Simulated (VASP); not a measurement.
These are RPBE GGA, VASP's PBE PAW potentials (set 64) (plane waves; VASP 6.6.1) values and carry that method's errors.

The input files of a VASP run:

File POSCAR:
```
Mg2Si
1
    0.0000000000     3.2076974959     3.2076974959
    3.2076974959     0.0000000000     3.2076974959
    3.2076974959     3.2076974959    -0.0000000000
Mg Si
2 1
Direct
  0.2500000000   0.2500000000   0.2500000000
  0.7500000000   0.7500000000   0.7500000000
  0.0000000000   1.0000000000   1.0000000000
```

**KPOINTS**
```
Automatic mesh
0
Gamma
6 6 6
0 0 0
```

**INCAR**
```
EDIFFG  =  -0.02   # ionic stop
NELM  =  100   # most electronic steps
GGA  =  RP
ENCUT  =  520   # plane-wave cut-off (eV)
LREAL  =  .FALSE.   # projection in real space or not
LASPH  =  .TRUE.   # aspherical one-centre terms
EDIFF  =  1E-6   # SCF stop (eV)
ALGO  =  Normal
ISIF  =  3
ISMEAR  =  0   # Gaussian
IBRION  =  2   # conjugate gradients
SIGMA  =  0.05
SYSTEM  =  Mg2Si
LCHARG  =  .FALSE.
NSW  =  60   # most ionic steps
PREC  =  Accurate
LWAVE  =  .FALSE.
```

POTCAR, in this order: Mg Si (PBE.64 set). Program: vasp_std.

The resulting files:

File OUTCAR:
```
 ion  position               nearest neighbor table
   1  0.250  0.250  0.250-   3 2.78   3 2.78   3 2.78   3 2.78   2 3.21   2 3.21   2 3.21   2 3.21
                             2 3.21   2 3.21
   2  0.750  0.750  0.750-   3 2.78   3 2.78   3 2.78   3 2.78   1 3.21   1 3.21   1 3.21   1 3.21
                             1 3.21   1 3.21
   3  0.000  0.000  0.000-   1 2.78   2 2.78   2 2.78   2 2.78   2 2.78   1 2.78   1 2.78   1 2.78
  LATTYP: Found a face centered cubic cell.
 ALAT       =     6.4153949918
 Subroutine PRICEL returns:
 Original cell was already a primitive cell.
 Subroutine GETGRP returns: Found 48 space group operations
The static configuration has the point symmetry O_h .
The dynamic configuration has the point symmetry O_h .
 Subroutine INISYM returns: Found 48 space group operations
 Subroutine IBZKPT returns following result:
 Found     16 irreducible k-points:

 Following reciprocal coordinates:
            Coordinates               Weight
  0.000000  0.000000  0.000000      1.000000
  0.166667  0.000000  0.000000      8.000000
  0.333333  0.000000  0.000000      8.000000
  0.500000  0.000000  0.000000      4.000000
  0.166667  0.166667  0.000000      6.000000
  0.333333  0.166667  0.000000     24.000000
  0.500000  0.166667  0.000000     24.000000
 -0.333333  0.166667  0.000000     24.000000
 -0.166667  0.166667  0.000000     12.000000
  0.333333  0.333333  0.000000      6.000000
  0.500000  0.333333  0.000000     24.000000
 -0.333333  0.333333  0.000000     12.000000
  0.500000  0.500000  0.000000      3.000000
  0.500000  0.333333  0.166667     24.000000
 -0.333333  0.333333  0.166667     24.000000
 -0.333333  0.500000  0.166667     12.000000
   k-points           NKPTS =     16   k-points in BZ     NKDIM =     16   number of bands    NBANDS=      8
   number of dos      NEDOS =    301   number of ions     NIONS =      3
   total plane-waves  NPLWV =  46656
   dimension x,y,z NGX =    36 NGY =   36 NGZ =   36
   dimension x,y,z NGXF=    72 NGYF=   72 NGZF=   72
   ions per type =               2   1
   PREC   = accura    normal or accurate (medium, high low for compatibility)
   ISTART =      0    job   : 0-new  1-cont  2-samecut
   ICHARG =      2    charge: 1-file 2-atom 10-const
   ISPIN  =      1    spin polarized calculation?
   LNONCOLLINEAR =      F non collinear calculations
   LSORBIT =      F    spin-orbit coupling
   INIWAV =      1    electr: 0-lowe 1-rand  2-diag
   ENCUT  =  520.0 eV  38.22 Ry    6.18 a.u.   8.43  8.43  8.43*2*pi/ulx,y,z
   NELM   =    100;   NELMIN=  2; NELMDL= -5     # of ELM steps
   EDIFF  = 0.1E-05   stopping-criterion for ELM
   LREAL  =      F    real-space projection
   NLSPLINE    = F    spline interpolate recip. space projectors
   LMAXMIX     =    2 max onsite mixed and CHGCAR
   VOSKOWN=      0    Vosko Wilk Nusair interpolation
   EDIFFG = -.2E-01   stopping-criterion for IOM
   NSW    =     60    number of steps for IOM
   NBLOCK =      1;   KBLOCK =     60    inner block; outer block
   IBRION =      2    ionic relax: 0-MD 1-quasi-New 2-CG
   NFREE  =      1    steps in history (QN), initial steepest desc. (CG)
   ISIF   =      3    stress and relaxation
   ISYM   =      2    0-nonsym 1-usesym 2-fastsym
   TEIN   =    0.0    initial temperature
   TEBEG  =    0.0;   TEEND  =   0.0 temperature during run
   SMASS  =  -3.00    Nose mass-parameter (am)
   PSTRESS=    0.0 pullay stress
   NELECT =       8.0000    total number of electrons
   EFERMI =   0.00;   METHOD = LEGACY
   ISMEAR =     0;   SIGMA  =   0.05  broadening in eV -4-tet -1-fermi 0-gaus
   IALGO  =     38    algorithm
   LDIAG  =      T    sub-space diagonalisation (order eigenvalues)
   IMIX   =      4    mixing-type and parameters
     AMIX     =   0.40;   BMIX     =  1.00
     AMIX_MAG =   1.60;   BMIX_MAG =  1.00
     AMIN     =   0.10
...
```

**OSZICAR**
```
       N       E                     dE             d eps       ncg     rms          rms(c)
DAV:   1     0.798707387623E+01    0.79871E+01   -0.28796E+03   256   0.732E+02
DAV:   2    -0.845152023838E+01   -0.16439E+02   -0.15551E+02   368   0.674E+01
DAV:   3    -0.881727500945E+01   -0.36575E+00   -0.36575E+00   344   0.115E+01
DAV:   4    -0.881879321447E+01   -0.15182E-02   -0.15182E-02   400   0.942E-01
DAV:   5    -0.881879796560E+01   -0.47511E-05   -0.47511E-05   304   0.384E-02    0.392E+00
DAV:   6    -0.834897973543E+01    0.46982E+00   -0.11734E+00   288   0.452E+00    0.230E+00
DAV:   7    -0.828479274637E+01    0.64187E-01   -0.41556E-01   328   0.294E+00    0.999E-01
DAV:   8    -0.828706546508E+01   -0.22727E-02   -0.14137E-02   272   0.879E-01    0.271E-01
DAV:   9    -0.828711914811E+01   -0.53683E-04   -0.14704E-04   384   0.101E-01    0.194E-01
DAV:  10    -0.828734511795E+01   -0.22597E-03   -0.43171E-04   264   0.129E-01    0.752E-02
DAV:  11    -0.828734329104E+01    0.18269E-05   -0.38812E-06   368   0.142E-02    0.672E-02
DAV:  12    -0.828734021425E+01    0.30768E-05   -0.46469E-05   272   0.325E-02    0.382E-02
DAV:  13    -0.828733986687E+01    0.34738E-06   -0.42624E-06   328   0.122E-02
   1 F= -.82873399E+01 E0= -.82873396E+01  d E =-.828734E+01
```

### OUTCAR
```
------------------------ aborting loop because EDIFF is reached ----------------------------------------
  FORCE on cell =-STRESS in cart. coord.  units (eV):
  Direction    XX          YY          ZZ          XY          YZ          ZX
  --------------------------------------------------------------------------------------
  Total       -0.0503320     -0.0503320     -0.0503320     -0.0000000      0.0000000      0.0000000
  in kB       -1.2216446     -1.2216446     -1.2216446     -0.0000000      0.0000000      0.0000000
  external PRESSURE =      -1.2216446 kB  Pullay stress =       0.0000000 kB
  volume of cell :       66.01
      direct lattice vectors                 reciprocal lattice vectors
     0.000000000  3.207697496  3.207697496    -0.155875048  0.155875048  0.155875048
     3.207697496  0.000000000  3.207697496     0.155875048 -0.155875048  0.155875048
     3.207697496  3.207697496  0.000000000     0.155875048  0.155875048 -0.155875048
  FREE ENERGIE OF THE ION-ELECTRON SYSTEM (eV)
  ---------------------------------------------------
  free  energy   TOTEN  =        -8.2873398669 eV

  energy  without entropy=       -8.2873394002  energy(sigma->0) =       -8.28733963

 reached required accuracy - stopping structural energy minimisation
```
(Selected blocks of OUTCAR.)

The compound is Mg2Si in the antifluorite structure. It was relaxed first. The start is the result of an earlier pass.
